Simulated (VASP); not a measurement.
# ReP2 (Fm-3m) in VASP: notebook

Runs on ReP2. Level: PBE. Tasks: single point, relaxation of cell and atoms.

All numbers are computed with VASP 6.6.1; they aren't measurements. Logs are shortened: lines on timing, memory, paths and dates and some standing lists are left out, and cuts for length are marked.

### Step 1. The crystal as given

The structure is cubic, space group Fm-3m (No. 225). Conventional cell: a = 5.746 Å, b = 5.746 Å, c = 5.746 Å, α = 90.00°, β = 90.00°, γ = 90.00°. Re (site symmetry m-3m) is surrounded by 8 P at 2.49 Å. P (site symmetry -43m) is surrounded by 4 Re at 2.49 Å.

The cell comes from a database or a generator and needn't be the stable form of this composition.

### Step 2. Single point, PBE

Input file INCAR:

```
PREC = Accurate
ENCUT = 520
EDIFF = 1E-6
ISMEAR = -1
SIGMA = 0.03
LREAL = False
LASPH = True
NELM = 100
ALGO = Fast
ISIF = 2
LWAVE = False
LCHARG = False
GGA = PE
NBANDS = 16
```

Input file KPOINTS:

```
Automatic mesh
0
Gamma
  11 11 11
```

Input file POSCAR:

```
ReP2
1.0
    0.0000000000      2.8727893661      2.8727893661
    2.8727893661      0.0000000000      2.8727893661
    2.8727893661      2.8727893661      0.0000000000
Re P
1 2
Direct
    0.0000000000      0.0000000000      0.0000000000
    0.2500000000      0.2500000000      0.2500000000
    0.7500000000      0.7500000000      0.7500000000
```

Potentials or basis: VASP PAW PBE potentials, release 64 (Re, P).

The run is started by

```bash
$ cat potpaw_PBE.64/Re/POTCAR potpaw_PBE.64/P/POTCAR > POTCAR
$ mpirun -np 1 vasp_std > vasp.out
```

OUTCAR:

```text
PREC = Accurate
   ENCUT = 520
   EDIFF = 1E-6
   ISMEAR = -1
   LREAL = False
   LASPH = True
   NELM = 100
   ISIF = 2
   GGA = PE

 ion  position               nearest neighbor table
   1  0.000  0.000  0.000-   3 2.49   3 2.49   3 2.49   2 2.49   3 2.49   2 2.49   2 2.49   2 2.49

   2  0.250  0.250  0.250-   1 2.49   1 2.49   1 2.49   1 2.49   3 2.87   3 2.87   3 2.87   3 2.87
                             3 2.87   3 2.87
   3  0.750  0.750  0.750-   1 2.49   1 2.49   1 2.49   1 2.49   2 2.87   2 2.87   2 2.87   2 2.87
                             2 2.87   2 2.87

  LATTYP: Found a face centered cubic cell.
 ALAT       =     5.7455787322

  Lattice vectors:

 A1 = (   0.0000000000,   2.8727893661,   2.8727893661)
 A2 = (   2.8727893661,   0.0000000000,   2.8727893661)
 A3 = (   2.8727893661,   2.8727893661,   0.0000000000)

Analysis of symmetry for initial positions (statically):
=====================================================================
 Subroutine PRICEL returns:
 Original cell was already a primitive cell.

 Routine SETGRP: Setting up the symmetry group for a
 face centered cubic supercell.

 Subroutine GETGRP returns: Found 48 space group operations
 (whereof 48 operations were pure point group operations)
 out of a pool of 48 trial point group operations.

The static configuration has the point symmetry O_h .

Analysis of symmetry for dynamics (positions and initial velocities):
=====================================================================
 Subroutine PRICEL returns:
 Original cell was already a primitive cell.

 Routine SETGRP: Setting up the symmetry group for a
 face centered cubic supercell.

 Subroutine GETGRP returns: Found 48 space group operations
 (whereof 48 operations were pure point group operations)
 out of a pool of 48 trial point group operations.

The dynamic configuration has the point symmetry O_h .

 Subroutine INISYM returns: Found 48 space group operations
 (whereof 48 operations are pure point group operations),
 and found     1 'primitive' translations

----------------------------------------------------------------------------------------

                                     Primitive cell

  volume of cell :      47.4178

  direct lattice vectors                    reciprocal lattice vectors
     0.000000000  2.872789366  2.872789366    -0.174046871  0.174046871  0.174046871
     2.872789366  0.000000000  2.872789366     0.174046871 -0.174046871  0.174046871
     2.872789366  2.872789366  0.000000000     0.174046871  0.174046871 -0.174046871

  length of vectors
     4.062737683  4.062737683  4.062737683     0.301458023  0.301458023  0.301458023

  position of ions in fractional coordinates (direct lattice)
     0.000000000  0.000000000  0.000000000
     0.250000000  0.250000000  0.250000000
     0.750000000  0.750000000  0.750000000

  ion indices of the primitive-cell ions
   primitive index   ion index
                 1           1
                 2           2
                 3           3

----------------------------------------------------------------------------------------

 KPOINTS: Automatic mesh

Automatic generation of k-mesh.
 Grid dimensions read from file:
 generate k-points for:   11   11   11

 Generating k-lattice:

  Cartesian coordinates                     Fractional coordinates (reciprocal lattice)
    -0.015822443  0.015822443  0.015822443     0.090909091  0.000000000  0.000000000
     0.015822443 -0.015822443  0.015822443     0.000000000  0.090909091  0.000000000
     0.015822443  0.015822443 -0.015822443     0.000000000  0.000000000  0.090909091

  Length of vectors
     0.027405275  0.027405275  0.027405275

  Shift w.r.t. Gamma in fractional coordinates (k-lattice)
     0.000000000  0.000000000  0.000000000

 Subroutine IBZKPT returns following result:
 ===========================================

 Found     56 irreducible k-points:

 Following reciprocal coordinates:
            Coordinates               Weight
  0.000000  0.000000  0.000000      1.000000
  0.090909  0.000000  0.000000      8.000000
  0.181818  0.000000  0.000000      8.000000
  0.272727  0.000000  0.000000      8.000000
  0.363636  0.000000  0.000000      8.000000
  0.454545  0.000000  0.000000      8.000000
[... 16 lines left out ...]
 -0.272727  0.181818  0.000000     24.000000
 -0.181818  0.181818  0.000000     12.000000
 [... further k-points ...]
   k-points           NKPTS =     56   k-points in BZ     NKDIM =     56   number of bands    NBANDS=     16
   number of dos      NEDOS =    301   number of ions     NIONS =      3
   total plane-waves  NPLWV =  27000
   dimension x,y,z NGX =    30 NGY =   30 NGZ =   30
   dimension x,y,z NGXF=    60 NGYF=   60 NGZF=   60
   ions per type =               1   2
   NGX,Y,Z   is equivalent  to a cutoff of  12.28, 12.28, 12.28 a.u.
   NGXF,Y,Z  is equivalent  to a cutoff of  24.55, 24.55, 24.55 a.u.
 SYSTEM =  unknown system
   PREC   = accura    normal or accurate (medium, high low for compatibility)
   ISTART =      0    job   : 0-new  1-cont  2-samecut
   ICHARG =      2    charge: 1-file 2-atom 10-const
   ISPIN  =      1    spin polarized calculation?
   LNONCOLLINEAR =      F non collinear calculations
   LSORBIT =      F    spin-orbit coupling
   LASPH  =      T    aspherical Exc in radial PAW
   ENCUT  =  520.0 eV  38.22 Ry    6.18 a.u.   7.55  7.55  7.55*2*pi/ulx,y,z
   NELM   =    100;   NELMIN=  2; NELMDL= -5     # of ELM steps
   EDIFF  = 0.1E-05   stopping-criterion for ELM
   LREAL  =      F    real-space projection
   EDIFFG = 0.1E-04   stopping-criterion for IOM
   NSW    =      0    number of steps for IOM
   IBRION =     -1    ionic relax: 0-MD 1-quasi-New 2-CG
   NFREE  =      0    steps in history (QN), initial steepest desc. (CG)
   ISIF   =      2    stress and relaxation
   ISYM   =      2    0-nonsym 1-usesym 2-fastsym
   POTIM  = 0.5000    time-step for ionic-motion
   TEBEG  =    0.0;   TEEND  =   0.0 temperature during run
   PSTRESS=    0.0 pullay stress
   NELECT =      17.0000    total number of electrons
   NUPDOWN=      -1.0000    fix difference up-down
   EMIN   =  10.00;   EMAX   =-10.00  energy-range for DOS
   EFERMI =   0.00;   METHOD = LEGACY
   ISMEAR =    -1;   SIGMA  =   0.03  broadening in eV -4-tet -1-fermi 0-gaus
   EFERMI_NEDOS =   21; number of points for ismear=-14 and -15
   IALGO  =     68    algorithm
   IMIX   =      4    mixing-type and parameters
     AMIX     =   0.40;   BMIX     =  1.00
     AMIX_MAG =   1.60;   BMIX_MAG =  1.00
  volume/ion in A,a.u.               =      15.81       106.66
  Fermi-wavevector in a.u.,A,eV,Ry     =   1.162994  2.197739 18.402618  1.352554
  Thomas-Fermi vector in A             =   2.299548
   LORBIT       =      0    0 simple, 1 ext, 2 COOP (PROOUT), +10 PAW based schemes
   GGA     = PE    functional components
   LHFCALC =     F    Hartree Fock is set to
   AEXX    =    0.0000 exact exchange contribution
   IVDW    =     0    specifies the selected vdW correction
   LEPSILON=     F    determine dielectric tensor
   LRPA    =     F    only Hartree local field effects (RPA)
 non-spin polarized calculation
 RMM-DIIS sequential band-by-band and
  energy-cutoff  :      520.00
  volume of cell :       47.42
 maximum number of plane-waves:      1303
   NGX = 15   NGY = 15   NGZ = 15

 number of electron      16.9999998 magnetization

 Free energy of the ion-electron system (eV)
  ---------------------------------------------------
  ext. energy  EPLUGINS =         0.00000000
  ---------------------------------------------------
  free energy    TOTEN  =       -22.79775968 eV

  energy without entropy =      -22.79117516  energy(sigma->0) =      -22.79446742

 E-fermi :   7.7516     XC(G=0): -11.5544

 val. band max:        7.7333183659   @ k =   0.3636   0.1818   0.0909
 cond. band min:       7.7875219676   @ k =  -0.3636   0.4545   0.0909
 fundamental gap:      0.0542036017
 Fermi energy:         7.7516111089

 k-point     1 :       0.0000    0.0000    0.0000
  band No.  band energies     occupation
      1      -6.4836      2.00000
      2       1.2160      2.00000
      3       1.9036      2.00000
      4       1.9036      2.00000
      5       1.9036      2.00000
      6       6.2079      2.00000
[... 8 lines left out ...]
     15      13.4581      0.00000
     16      13.4581      0.00000

 k-point     2 :       0.0909    0.0000    0.0000
  band No.  band energies     occupation
      1      -6.3731      2.00000
      2       0.3563      2.00000
      3       1.9707      2.00000
      4       1.9707      2.00000
      5       2.8792      2.00000
      6       6.0477      2.00000
[... 8 lines left out ...]
     15      13.7960      0.00000
     16      14.3772      0.00000

 k-point     3 :       0.1818    0.0000    0.0000
  band No.  band energies     occupation
      1      -6.0500      2.00000
      2      -0.6401      2.00000
      3       2.1554      2.00000
      4       2.1554      2.00000
      5       4.1744      2.00000
      6       5.7288      2.00000
[... 8 lines left out ...]
     15      14.4822      0.00000
     16      15.1429      0.00000

 k-point     4 :       0.2727    0.0000    0.0000
  band No.  band energies     occupation
      1      -5.5417      2.00000
      2      -1.5253      2.00000
      3       2.4035      2.00000
      4       2.4035      2.00000
      5       5.3576      2.00000
      6       5.5000      2.00000
[... 8 lines left out ...]
     15      15.3484      0.00000
     16      15.4735      0.00000
[... 324 lines left out ...]
 k-point    22 :      -0.3636    0.1818    0.0000
  band No.  band energies     occupation
      1      -4.1373      2.00000
      2      -2.7693      2.00000
      3       1.9425      2.00000
      4       3.1936      2.00000
      5       3.4029      2.00000
      6       4.5814      2.00000
[... 8 lines left out ...]
     15      16.1700      0.00000
     16      16.8296      0.00000

 k-point    23 :      -0.2727    0.1818    0.0000
  band No.  band energies     occupation
      1      -4.7815      2.00000
      2      -2.2038      2.00000
      3       1.9700      2.00000
      4       3.1111      2.00000
      5       4.1781      2.00000
      6       4.3328      2.00000
[... 8 lines left out ...]
     15      15.6572      0.00000
     16      16.8918      0.00000

 k-point    24 :      -0.1818    0.1818    0.0000
  band No.  band energies     occupation
      1      -5.3674      2.00000
      2      -1.6293      2.00000
      3       2.0348      2.00000
      4       2.7366      2.00000
      5       4.6187      2.00000
      6       5.1784      2.00000
[... 8 lines left out ...]
     15      14.7661      0.00000
     16      17.0326      0.00000

 [... further k-points ...]

------------------------ aborting loop because EDIFF is reached ----------------------------------------

  FORCE on cell =-STRESS in cart. coord.  units (eV):
  Direction    XX          YY          ZZ          XY          YZ          ZX
  --------------------------------------------------------------------------------------
  -------------------------------------------------------------------------------------
  Total        0.1328356      0.1328356      0.1328356      0.0000000      0.0000000     -0.0000000
  in kB        4.4883177      4.4883177      4.4883177      0.0000000      0.0000000     -0.0000000
  external PRESSURE =       4.4883177 kB  Pullay stress =       0.0000000 kB

 VOLUME and BASIS-vectors are now :
 -----------------------------------------------------------------------------
  energy-cutoff  :      520.00
  volume of cell :       47.42
      direct lattice vectors                 reciprocal lattice vectors
     0.000000000  2.872789366  2.872789366    -0.174046871  0.174046871  0.174046871
     2.872789366  0.000000000  2.872789366     0.174046871 -0.174046871  0.174046871
     2.872789366  2.872789366  0.000000000     0.174046871  0.174046871 -0.174046871

 POSITION                                       TOTAL-FORCE (eV/Angst)
 -----------------------------------------------------------------------------------
      0.00000      0.00000      0.00000        -0.000000     -0.000000      0.000000
      1.43639      1.43639      1.43639        -0.000000     -0.000000     -0.000000
      4.30918      4.30918      4.30918         0.000000      0.000000      0.000000
 -----------------------------------------------------------------------------------
    total drift:                               -0.000000     -0.000000     -0.000000

  FREE ENERGIE OF THE ION-ELECTRON SYSTEM (eV)
  ---------------------------------------------------
  free  energy   TOTEN  =       -22.7977596751 eV

  energy  without entropy=      -22.7911751591  energy(sigma->0) =      -22.79446742
```

It took 29 s on 1 thread of Intel Xeon Platinum 8559C (Emerald Rapids), shared host; peak memory 0.18 GiB.

Results:

```
Free energy            : -22.7978 eV
Pressure               : 0.4 GPa
Band gap on the k mesh : none (metal or under the smearing width)
```

Levels at points of the mesh, in eV from the Fermi level:
| k point | band 4 | band 5 | band 6 | band 7 | band 8 | band 9 | band 10 | band 11 | band 12 | band 13 |
| --- | --- | --- | --- | --- | --- | --- | --- | --- | --- | --- |
| (0.00, 0.00, 0.00) | -5.85 | -5.85 | -1.54 | -1.54 | 1.66 | 1.66 | 1.66 | 4.37 | 4.37 | 4.37 |

Spin-orbit coupling is left out, which matters for the levels of Re.

(Part 1 of 2 ends here.)
